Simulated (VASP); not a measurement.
OSZICAR of a VASP run on Ca$_{4}$Sb$_{2}$O (space group I4/mmm):

File OSZICAR:
```
       N       E                     dE             d eps       ncg     rms          rms(c)
DAV:   1     0.509502960032E+03    0.50950E+03   -0.23522E+04   882   0.131E+03
DAV:   2     0.517691973302E+01   -0.50433E+03   -0.49797E+03   987   0.413E+02
DAV:   3    -0.365307409730E+02   -0.41708E+02   -0.41556E+02  1323   0.100E+02
DAV:   4    -0.392807094520E+02   -0.27500E+01   -0.27460E+01  1404   0.241E+01
DAV:   5    -0.394244473084E+02   -0.14374E+00   -0.14373E+00  1363   0.442E+00    0.115E+01
DAV:   6    -0.365708801556E+02    0.28536E+01   -0.15412E+01  1121   0.171E+01    0.588E+00
DAV:   7    -0.364595119265E+02    0.11137E+00   -0.17586E+00  1092   0.650E+00    0.328E+00
DAV:   8    -0.363861407527E+02    0.73371E-01   -0.32814E-01  1211   0.306E+00    0.664E-01
DAV:   9    -0.363827823152E+02    0.33584E-02   -0.96215E-02  1328   0.127E+00    0.316E-01
DAV:  10    -0.363821551688E+02    0.62715E-03   -0.26697E-02  1092   0.622E-01    0.125E-01
DAV:  11    -0.363819747967E+02    0.18037E-03   -0.32654E-03  1236   0.245E-01    0.337E-02
DAV:  12    -0.363820351077E+02   -0.60311E-04   -0.50598E-04  1202   0.783E-02    0.337E-02
DAV:  13    -0.363820151872E+02    0.19920E-04   -0.13280E-04  1091   0.447E-02    0.414E-03
DAV:  14    -0.363820160715E+02   -0.88432E-06   -0.87535E-06  1114   0.128E-02
   1 F= -.36382016E+02 E0= -.36380728E+02  d E =-.257707E-02
```

Which electronic solver shows in the log?

It is blocked Davidson (ALGO = Normal, or the opening steps of other solvers). The INCAR had ALGO = Normal.

Can the final energy be trusted as converged?

The calculation finished and met its thresholds. It stopped with EDIFF = 1E-6, NELM = 100 (LDA (Ceperley-Alder, Perdew-Zunger), plane waves, VASP's LDA PAW potentials (set 64)).

The structure comes from a measured Ca4Sb2O entry of the Crystallography Open Database, whose conditions weren't checked. Its lattice was scaled by 0.98 on purpose, which makes the volume 5.9 % smaller than the entry's, and the cell was not relaxed. The k-mesh is coarse (spacing up to 0.49 per Å, 2π included), so the numbers may not be converged in it.
